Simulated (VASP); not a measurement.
All values below come from PBE GGA, VASP's PBE PAW potentials (set 64) (plane waves; VASP).

A VASP calculation is set up with these files.

### INCAR
```
SYSTEM = OSi62
PREC = Normal
ENCUT = 400
EDIFF = 1E-6
NELM = 100
ALGO = Fast
LREAL = Auto
LASPH = .TRUE.
ISMEAR = 0
SIGMA = 0.05
GGA = PE
LWAVE = .TRUE.
LCHARG = .FALSE.
NELMIN = 4
ISYM = 0
NELECT = 255.0
ISPIN = 2
NUPDOWN = 3
MAGMOM = 63*0.0476
LORBIT = 11
LHYPERFINE = .TRUE.
```

### KPOINTS
```
Automatic mesh
0
Gamma
1 1 1
0 0 0
```

POSCAR:
```
OSi62
1
   10.9370747000     0.0000000000     0.0000000000
    0.0000000000    10.9370747000     0.0000000000
    0.0000000000     0.0000000000    10.9370747000
Si O
62 1
Direct
  0.5010607504   0.9971329679   0.9972059832
  0.6261609739   0.1229006100   0.1228219154
  0.7511360686   0.2488139993   0.9982630060
  0.8769296070   0.3737720768   0.1230156563
  0.7512120992   0.9983655952   0.2486254356
  0.8768668708   0.1230547133   0.3736822456
  0.9998729902   0.9998804368   0.9998390191
  0.1279745973   0.1239852216   0.1240307286
  0.2534460436   0.2510281383   0.0005164125
  0.3797231478   0.3732605413   0.1299002705
  0.5000628125   0.4998448474   0.0018401539
  0.6266343200   0.6198535485   0.1301027804
  0.7486998636   0.7462057240   0.0006010544
  0.8756866722   0.8717465104   0.1240364524
  0.2534515030   0.0005094451   0.2510174278
  0.3797040426   0.1298743095   0.3732069760
  0.5106108262   0.2512725629   0.2511978996
  0.7482411863   0.4886420661   0.2517490556
  0.8698371190   0.6199693302   0.3732281192
  0.5000531979   0.0019005796   0.4998010570
  0.6266277058   0.1299869483   0.6198722017
  0.7481563616   0.2516670051   0.4885852071
  0.8697019919   0.3733871795   0.6198392734
  0.7486998789   0.0006410699   0.7463165654
  0.8756564385   0.1241340403   0.8718125097
  0.0026729187   0.4988703203   0.9971150725
  0.1282819997   0.6221321265   0.1288104931
  0.2491420902   0.7506840544   0.0034652470
  0.3777281907   0.8716453241   0.1287757715
  0.0016473889   0.2487620345   0.2486880018
  0.1251288653   0.3750121095   0.3750122091
  0.2583194739   0.4997101009   0.2592582575
  0.3855782917   0.6150386242   0.3969158865
  0.5004076554   0.7418392961   0.2589891225
  0.6249351051   0.8749226263   0.3749204201
  0.0026125111   0.9971852228   0.4987216171
  0.1280199087   0.1286141852   0.6222236568
  0.2579245562   0.2587454268   0.4996191719
  0.3848021769   0.3958698561   0.6150618667
  0.6029471830   0.6150757666   0.6142789262
  0.7408958577   0.7418499085   0.4995109762
  0.8711450823   0.8716748636   0.6222216267
  0.2490052221   0.0034582027   0.7508002384
  0.3776156350   0.1285870383   0.8717666319
  0.5002530399   0.2587463503   0.7418708468
  0.6248000945   0.3750046924   0.8747477562
  0.7405178142   0.4996911178   0.7414642678
  0.8709592909   0.6221448775   0.8715518385
  0.9991860741   0.7462771438   0.2510014386
  0.1285616563   0.8711423960   0.3735756169
  0.9979908765   0.4998886152   0.4997893827
  0.1223957916   0.6261169207   0.6260931099
  0.2514899252   0.7484128212   0.5027350511
  0.3736004167   0.8776048631   0.6261122701
  0.9990716700   0.2511161337   0.7462257226
  0.1286019420   0.3735728187   0.8710959123
  0.2515599493   0.5027305313   0.7482637067
  0.3737247356   0.6261592672   0.8774449717
  0.4970219895   0.7484536754   0.7482421556
  0.6261830353   0.8711342407   0.8711659535
  0.9963857445   0.7507010673   0.7507114425
  0.1246592502   0.8750722460   0.8752000016
  0.4706465229   0.5316296667   0.5290869547
```

POTCAR, in this order: Si O (PBE.64 set). Program: vasp_gam. Read from the step before: WAVECAR.

The cell is charged, with a uniform compensating background. NUPDOWN holds it in a high-spin state, which need not be the ground state.  The supercell is sampled at Γ alone, which is coarse: total energies, pressure and levels can be off, energies of defects by several tenths of an eV.

**Question.** Estimate the energy per atom (σ→0).

**Answer.** 
```
Item                            Value
---------------------  --------------
energy per atom (σ→0)  -5.210 eV/atom
```

File OSZICAR:
```
       N       E                     dE             d eps       ncg     rms          rms(c)
DAV:   1    -0.328233962063E+03   -0.32823E+03   -0.82564E-06   792   0.601E-03    0.221E-03
RMM:   2    -0.328233961978E+03    0.85012E-07   -0.83064E-07   381   0.174E-03    0.926E-04
RMM:   3    -0.328233961995E+03   -0.17477E-07   -0.29001E-07   420   0.926E-04    0.555E-04
RMM:   4    -0.328233961993E+03    0.22810E-08   -0.22194E-08   190   0.498E-04
   1 F= -.32823396E+03 E0= -.32823177E+03  d E =-.438895E-02  mag=     3.0000
```

The cell is a supercell with a defect, built from Si (diamond): O_Si-vac_Si, charge -1.
